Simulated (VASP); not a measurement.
# CaLa2Te4 (Cc) in VASP: single point with PBEsol

Aim: the single point of CaLa2Te4 with PBEsol.

All numbers are computed with VASP 6.6.1; they aren't measurements. Logs are shortened: lines on timing, memory, paths and dates and some standing lists are left out, and cuts for length are marked.

## (1) The cell of the first run

Symmetry: Cc, No. 9, monoclinic system. Conventional cell: a = 9.441 Å, b = 13.351 Å, c = 8.176 Å, α = 90.00°, β = 125.26°, γ = 90.00°. Ca (site symmetry 1) has 8 Te at 3.26 to 3.27 Å and 6 La at 4.42 Å and 2 Ca at 4.42 Å within 4.5 Å. La (site symmetry 1) has 8 Te at 3.26 to 3.27 Å and 2 Ca at 4.42 Å and 6 La at 4.42 Å within 4.5 Å. Within 4.5 Å of La (site symmetry 1) lie 8 Te at 3.26 to 3.27 Å and 4 Ca at 4.42 Å and 4 La at 4.42 Å. Within 4.3 Å of Te (site symmetry 1) lie 4 La at 3.26 to 3.27 Å and 2 Ca at 3.27 Å and 5 Te at 3.52 to 4.09 Å. Within 4.3 Å of Te (site symmetry 1) lie 2 Ca at 3.26 to 3.27 Å and 4 La at 3.26 to 3.27 Å and 5 Te at 3.52 to 4.09 Å. Within 4.3 Å of Te (site symmetry 1) lie 2 Ca at 3.26 Å and 4 La at 3.26 to 3.27 Å and 5 Te at 3.52 to 4.09 Å. Te (site symmetry 1) has 2 Ca at 3.26 to 3.27 Å and 4 La at 3.26 to 3.27 Å and 5 Te at 3.52 to 4.09 Å within 4.3 Å.

## (2) Single point, PBEsol

The input, INCAR:

```
SYSTEM = CaLa2Te4
PREC = Accurate
ENCUT = 500
EDIFF = 1E-6
ISMEAR = 0
SIGMA = 0.1
LREAL = .False.
LASPH = .True.
NELM = 200
ALGO = Normal
ISIF = 2
LWAVE = .False.
LCHARG = .False.
GGA = PS
NBANDS = 69
GGA_COMPAT = .False.
LMAXMIX = 6
```

The input, KPOINTS:

```
Automatic mesh
0
Gamma
  4 4 4
  0 0 0
```

The input, POSCAR:

```
CaLa2Te4
1.0
   -4.7203886500      4.7203886500      4.7203886500
    4.7203886500     -4.7203886500      4.7203886500
    4.7203886500      4.7203886500     -4.7203886500
Ca La Te
2 4 8
Direct
    0.2500000000      0.6250000000      0.3750000000
    0.3750000000      0.2500000000      0.6250000000
    0.7500000000      0.8750000000      0.1250000000
    0.1250000000      0.7500000000      0.8750000000
    0.6250000000      0.3750000000      0.2500000000
    0.8750000000      0.1250000000      0.7500000000
    0.1660000000      0.1660000000      0.1660000000
    0.8340000000      0.5000000000      0.0000000000
    0.5000000000      0.0000000000      0.3340000000
    0.0000000000      0.8340000000      0.5000000000
    0.3340000000      0.5000000000      0.0000000000
    0.6660000000      0.6660000000      0.6660000000
    0.0000000000      0.3340000000      0.5000000000
    0.5000000000      0.0000000000      0.8340000000
```

Potentials or basis: VASP PAW PBE potentials, release 64 (Ca_sv, La, Te).

Run with:

```sh
$ cat potpaw_PBE.64/Ca_sv/POTCAR potpaw_PBE.64/La/POTCAR potpaw_PBE.64/Te/POTCAR > POTCAR
$ mpirun -np 1 vasp_std > vasp.out
```

OUTCAR:

```text
SYSTEM = CaLa2Te4
   PREC = Accurate
   ENCUT = 500
   EDIFF = 1E-6
   ISMEAR = 0
   LREAL = .False.
   LASPH = .True.
   NELM = 200
   ISIF = 2
   GGA = PS

 ion  position               nearest neighbor table
   1  0.250  0.625  0.375-   8 3.26   9 3.26  12 3.26  13 3.26   7 3.27  11 3.27  14 3.27  10 3.27

   2  0.375  0.250  0.625-   9 3.26  10 3.26  11 3.26  12 3.26   7 3.27   8 3.27  14 3.27  13 3.27

   3  0.750  0.875  0.125-   7 3.26  10 3.26  11 3.26  14 3.26  12 3.27  13 3.27   9 3.27   8 3.27

   4  0.125  0.750  0.875-   7 3.26   8 3.26  13 3.26  14 3.26  12 3.27   9 3.27  10 3.27  11 3.27

   5  0.625  0.375  0.250-  11 3.26  12 3.26  13 3.26  14 3.26   7 3.27   8 3.27   9 3.27  10 3.27

   6  0.875  0.125  0.750-   7 3.26   8 3.26   9 3.26  10 3.26  11 3.27  12 3.27  13 3.27  14 3.27

   7  0.166  0.166  0.166-   3 3.26   4 3.26   6 3.26   2 3.27   5 3.27   1 3.27   9 3.52  11 3.52
                            13 3.52
   8  0.834  0.500  0.000-   1 3.26   4 3.26   6 3.26   5 3.27   2 3.27   3 3.27  14 3.52  12 3.52
                            10 3.52
   9  0.500  0.000  0.334-   1 3.26   2 3.26   6 3.26   4 3.27   5 3.27   3 3.27  13 3.52   7 3.52
                            11 3.52
  10  0.000  0.834  0.500-   2 3.26   3 3.26   6 3.26   5 3.27   4 3.27   1 3.27  12 3.52  14 3.52
                             8 3.52
  11  0.334  0.500  0.000-   2 3.26   3 3.26   5 3.26   1 3.27   6 3.27   4 3.27   7 3.52   9 3.52
                            13 3.52
  12  0.666  0.666  0.666-   1 3.26   2 3.26   5 3.26   3 3.27   4 3.27   6 3.27   8 3.52  10 3.52
                            14 3.52
  13  0.000  0.334  0.500-   1 3.26   4 3.26   5 3.26   3 3.27   6 3.27   2 3.27   9 3.52  11 3.52
                             7 3.52
  14  0.500  0.000  0.834-   3 3.26   4 3.26   5 3.26   2 3.27   1 3.27   6 3.27   8 3.52  12 3.52
                            10 3.52

  LATTYP: Found a body centered cubic cell.
 ALAT       =     9.4407773000

  Lattice vectors:

 A1 = (  -4.7203886500,   4.7203886500,   4.7203886500)
 A2 = (   4.7203886500,  -4.7203886500,   4.7203886500)
 A3 = (   4.7203886500,   4.7203886500,  -4.7203886500)

Analysis of symmetry for initial positions (statically):
=====================================================================
 Subroutine PRICEL returns:
 Original cell was already a primitive cell.

 Routine SETGRP: Setting up the symmetry group for a
 body centered cubic supercell.

 Subroutine GETGRP returns: Found  2 space group operations
 (whereof  1 operations were pure point group operations)
 out of a pool of 48 trial point group operations.

The static configuration has the point symmetry C_1 .
 The point group associated with its full space group is C_1h.

Analysis of symmetry for dynamics (positions and initial velocities):
=====================================================================
 Subroutine PRICEL returns:
 Original cell was already a primitive cell.

 Routine SETGRP: Setting up the symmetry group for a
 body centered cubic supercell.

 Subroutine GETGRP returns: Found  2 space group operations
 (whereof  1 operations were pure point group operations)
 out of a pool of 48 trial point group operations.

The dynamic configuration has the point symmetry C_1 .
 The point group associated with its full space group is C_1h.

 Subroutine INISYM returns: Found  2 space group operations
 (whereof  1 operations are pure point group operations),
 and found     1 'primitive' translations

----------------------------------------------------------------------------------------

                                     Primitive cell

  volume of cell :     420.7201

  direct lattice vectors                    reciprocal lattice vectors
    -4.720388650  4.720388650  4.720388650     0.000000000  0.105923482  0.105923482
     4.720388650 -4.720388650  4.720388650     0.105923482  0.000000000  0.105923482
     4.720388650  4.720388650 -4.720388650     0.105923482  0.105923482  0.000000000

  length of vectors
     8.175952973  8.175952973  8.175952973     0.149798424  0.149798424  0.149798424

  position of ions in fractional coordinates (direct lattice)
     0.250000000  0.625000000  0.375000000
     0.375000000  0.250000000  0.625000000
     0.750000000  0.875000000  0.125000000
     0.125000000  0.750000000  0.875000000
     0.625000000  0.375000000  0.250000000
     0.875000000  0.125000000  0.750000000
     0.166000000  0.166000000  0.166000000
     0.834000000  0.500000000  0.000000000
     0.500000000  0.000000000  0.334000000
     0.000000000  0.834000000  0.500000000
     0.334000000  0.500000000  0.000000000
     0.666000000  0.666000000  0.666000000
     0.000000000  0.334000000  0.500000000
     0.500000000  0.000000000  0.834000000

  ion indices of the primitive-cell ions
   primitive index   ion index
                 1           1
                 2           2
                 3           3
                 4           4
                 5           5
                 6           6
                 7           7
                 8           8
                 9           9
                10          10
                11          11
                12          12
                13          13
                14          14

----------------------------------------------------------------------------------------

 KPOINTS: Automatic mesh

Automatic generation of k-mesh.
 Grid dimensions read from file:
 generate k-points for:    4    4    4

 Generating k-lattice:

  Cartesian coordinates                     Fractional coordinates (reciprocal lattice)
     0.000000000  0.026480870  0.026480870     0.250000000  0.000000000  0.000000000
     0.026480870  0.000000000  0.026480870     0.000000000  0.250000000  0.000000000
     0.026480870  0.026480870  0.000000000     0.000000000  0.000000000  0.250000000

  Length of vectors
     0.037449606  0.037449606  0.037449606

  Shift w.r.t. Gamma in fractional coordinates (k-lattice)
     0.000000000  0.000000000  0.000000000

 Subroutine IBZKPT returns following result:
 ===========================================

 Found     24 irreducible k-points:

 Following reciprocal coordinates:
            Coordinates               Weight
  0.000000  0.000000  0.000000      1.000000
  0.250000  0.000000  0.000000      4.000000
  0.000000  0.250000  0.000000      4.000000
  0.000000  0.000000  0.250000      2.000000
  0.250000 -0.250000  0.000000      2.000000
  0.500000  0.000000  0.000000      2.000000
[... 16 lines left out ...]
  0.250000 -0.250000  0.500000      2.000000
  0.500000  0.500000  0.500000      1.000000
   k-points           NKPTS =     24   k-points in BZ     NKDIM =     24   number of bands    NBANDS=     69
   number of dos      NEDOS =    301   number of ions     NIONS =     14
   total plane-waves  NPLWV = 216000
   dimension x,y,z NGX =    60 NGY =   60 NGZ =   60
   dimension x,y,z NGXF=   120 NGYF=  120 NGZF=  120
   ions per type =               2   4   8
   NGX,Y,Z   is equivalent  to a cutoff of  12.20, 12.20, 12.20 a.u.
   NGXF,Y,Z  is equivalent  to a cutoff of  24.40, 24.40, 24.40 a.u.
 SYSTEM =  CaLa2Te4
   PREC   = accura    normal or accurate (medium, high low for compatibility)
   ISTART =      0    job   : 0-new  1-cont  2-samecut
   ICHARG =      2    charge: 1-file 2-atom 10-const
   ISPIN  =      1    spin polarized calculation?
   LNONCOLLINEAR =      F non collinear calculations
   LSORBIT =      F    spin-orbit coupling
   LASPH  =      T    aspherical Exc in radial PAW
   ENCUT  =  500.0 eV  36.75 Ry    6.06 a.u.  14.91 14.91 14.91*2*pi/ulx,y,z
   NELM   =    200;   NELMIN=  2; NELMDL= -5     # of ELM steps
   EDIFF  = 0.1E-05   stopping-criterion for ELM
   LREAL  =      F    real-space projection
   EDIFFG = 0.1E-04   stopping-criterion for IOM
   NSW    =      0    number of steps for IOM
   IBRION =     -1    ionic relax: 0-MD 1-quasi-New 2-CG
   NFREE  =      0    steps in history (QN), initial steepest desc. (CG)
   ISIF   =      2    stress and relaxation
   ISYM   =      2    0-nonsym 1-usesym 2-fastsym
   POTIM  = 0.5000    time-step for ionic-motion
   TEBEG  =    0.0;   TEEND  =   0.0 temperature during run
   PSTRESS=    0.0 pullay stress
   NELECT =     112.0000    total number of electrons
   NUPDOWN=      -1.0000    fix difference up-down
   EMIN   =  10.00;   EMAX   =-10.00  energy-range for DOS
   EFERMI =   0.00;   METHOD = LEGACY
   ISMEAR =     0;   SIGMA  =   0.10  broadening in eV -4-tet -1-fermi 0-gaus
   EFERMI_NEDOS =   21; number of points for ismear=-14 and -15
   IALGO  =     38    algorithm
   IMIX   =      4    mixing-type and parameters
     AMIX     =   0.40;   BMIX     =  1.00
     AMIX_MAG =   1.60;   BMIX_MAG =  1.00
  volume/ion in A,a.u.               =      30.05       202.80
  Fermi-wavevector in a.u.,A,eV,Ry     =   1.053133  1.990132 15.090064  1.109088
  Thomas-Fermi vector in A             =   2.188242
   LORBIT       =      0    0 simple, 1 ext, 2 COOP (PROOUT), +10 PAW based schemes
   GGA     = PS    functional components
   LHFCALC =     F    Hartree Fock is set to
   AEXX    =    0.0000 exact exchange contribution
   IVDW    =     0    specifies the selected vdW correction
   LEPSILON=     F    determine dielectric tensor
   LRPA    =     F    only Hartree local field effects (RPA)
 non-spin polarized calculation
 Gauss-broadening in eV      SIGMA  =   0.10
  energy-cutoff  :      500.00
  volume of cell :      420.72
 maximum number of plane-waves:     10761
   NGX = 29   NGY = 29   NGZ = 29

 number of electron     112.0000000 magnetization

 Free energy of the ion-electron system (eV)
  ---------------------------------------------------
  ext. energy  EPLUGINS =         0.00000000
  ---------------------------------------------------
  free energy    TOTEN  =       -76.20903419 eV

  energy without entropy =      -76.20903419  energy(sigma->0) =      -76.20903419

 E-fermi :   7.2945     XC(G=0):  -9.8633

 val. band max:        6.8595842726   @ k =   0.5000   0.5000   0.5000
 cond. band min:       7.9308440011   @ k =   0.0000   0.0000   0.0000
 fundamental gap:      1.0712597285
 Fermi energy:         7.2944541475

 k-point     1 :       0.0000    0.0000    0.0000
  band No.  band energies     occupation
      1     -33.6748      2.00000
      2     -33.6738      2.00000
      3     -25.4548      2.00000
      4     -25.4413      2.00000
      5     -25.4327      2.00000
      6     -25.4321      2.00000
[... 60 lines left out ...]
     67       9.2868      0.00000
     68       9.3104      0.00000

 k-point     2 :       0.2500    0.0000    0.0000
  band No.  band energies     occupation
      1     -33.6748      2.00000
      2     -33.6738      2.00000
      3     -25.4529      2.00000
      4     -25.4422      2.00000
      5     -25.4344      2.00000
      6     -25.4314      2.00000
[... 60 lines left out ...]
     67       9.2575      0.00000
     68       9.2832      0.00000

 k-point     3 :       0.0000    0.2500    0.0000
  band No.  band energies     occupation
      1     -33.6746      2.00000
      2     -33.6739      2.00000
      3     -25.4520      2.00000
      4     -25.4420      2.00000
      5     -25.4358      2.00000
      6     -25.4312      2.00000
[... 1480 lines left out ...]
     67       9.2863      0.00000
     68       9.3094      0.00000

 k-point    24 :       0.5000    0.5000    0.5000
  band No.  band energies     occupation
      1     -33.6743      2.00000
      2     -33.6743      2.00000
      3     -25.4428      2.00000
      4     -25.4428      2.00000
      5     -25.4377      2.00000
      6     -25.4377      2.00000
[... 60 lines left out ...]
     67       9.3043      0.00000
     68       9.3173      0.00000
 [bands above 68 left out]

------------------------ aborting loop because EDIFF is reached ----------------------------------------

  FORCE on cell =-STRESS in cart. coord.  units (eV):
  Direction    XX          YY          ZZ          XY          YZ          ZX
  --------------------------------------------------------------------------------------
  -------------------------------------------------------------------------------------
  Total        2.7956590      2.7956590      3.0340535     -0.0999912     -0.0874677      0.0874680
  in kB       10.6463692     10.6463692     11.5542180     -0.3807845     -0.3330926      0.3330936
  external PRESSURE =      10.9489855 kB  Pullay stress =       0.0000000 kB

 VOLUME and BASIS-vectors are now :
 -----------------------------------------------------------------------------
  energy-cutoff  :      500.00
  volume of cell :      420.72
      direct lattice vectors                 reciprocal lattice vectors
    -4.720388650  4.720388650  4.720388650     0.000000000  0.105923482  0.105923482
     4.720388650 -4.720388650  4.720388650     0.105923482  0.000000000  0.105923482
     4.720388650  4.720388650 -4.720388650     0.105923482  0.105923482  0.000000000

 POSITION                                       TOTAL-FORCE (eV/Angst)
 -----------------------------------------------------------------------------------
      3.54029      0.00000      2.36019         0.009970     -0.004521      0.014888
      2.36019      3.54029      0.00000         0.004521     -0.009970      0.014888
      1.18010      0.00000      7.08058        -0.041354      0.033745     -0.015972
      7.08058      1.18010      0.00000        -0.033745      0.041354     -0.015972
      0.00000      2.36019      3.54029         0.036232     -0.026657     -0.004567
      0.00000      7.08058      1.18010         0.026657     -0.036232     -0.004567
      0.78358      0.78358      0.78358        -0.279541     -0.260594     -0.292727
     -1.57661      1.57661      6.29700        -0.212280      0.276187      0.298633
     -0.78358      3.93680      0.78358         0.211825      0.211370     -0.306873
      6.29700     -1.57661      1.57661         0.290258     -0.214420      0.306617
      0.78358     -0.78358      3.93680        -0.276187      0.212280      0.298633
      3.14378      3.14378      3.14378        -0.211370     -0.211825     -0.306873
      3.93680      0.78358     -0.78358         0.214420     -0.290258      0.306617
      1.57661      6.29700     -1.57661         0.260594      0.279541     -0.292727
 -----------------------------------------------------------------------------------
    total drift:                               -0.000124      0.000122     -0.000146

  FREE ENERGIE OF THE ION-ELECTRON SYSTEM (eV)
  ---------------------------------------------------
  free  energy   TOTEN  =       -76.2090341904 eV

  energy  without entropy=      -76.2090341904  energy(sigma->0) =      -76.20903419
```

Wall time 58 min (1 thread of Intel Xeon 8259CL, shared host); peak memory 0.88 GiB.

Results:

```yaml
Free_energy: -76.2090 eV
Pressure: 1.1 GPa
Largest_force: 0.481 eV/Å
Band_gap_on_the_k_mesh: 1.07 eV (least direct gap 1.24 eV)
```

Forces on the atoms (eV/Å):
```
Ca   0.010 -0.005  0.015
Ca   0.005 -0.010  0.015
La  -0.041  0.034 -0.016
La  -0.034  0.041 -0.016
La   0.036 -0.027 -0.005
La   0.027 -0.036 -0.005
Te  -0.280 -0.261 -0.293
Te  -0.212  0.276  0.299
Te   0.212  0.211 -0.307
Te   0.290 -0.214  0.307
Te  -0.276  0.212  0.299
Te  -0.211 -0.212 -0.307
Te   0.214 -0.290  0.307
Te   0.261  0.280 -0.293
```

Stress tensor (GPa, compression positive):
```
 1.06 -0.04  0.03
-0.04  1.06 -0.03
 0.03 -0.03  1.16
```

Caveat: the PAW data sets were made with another functional, which shifts forces and pressure a little; spin-orbit coupling is left out, which moves the levels of the heavy elements.
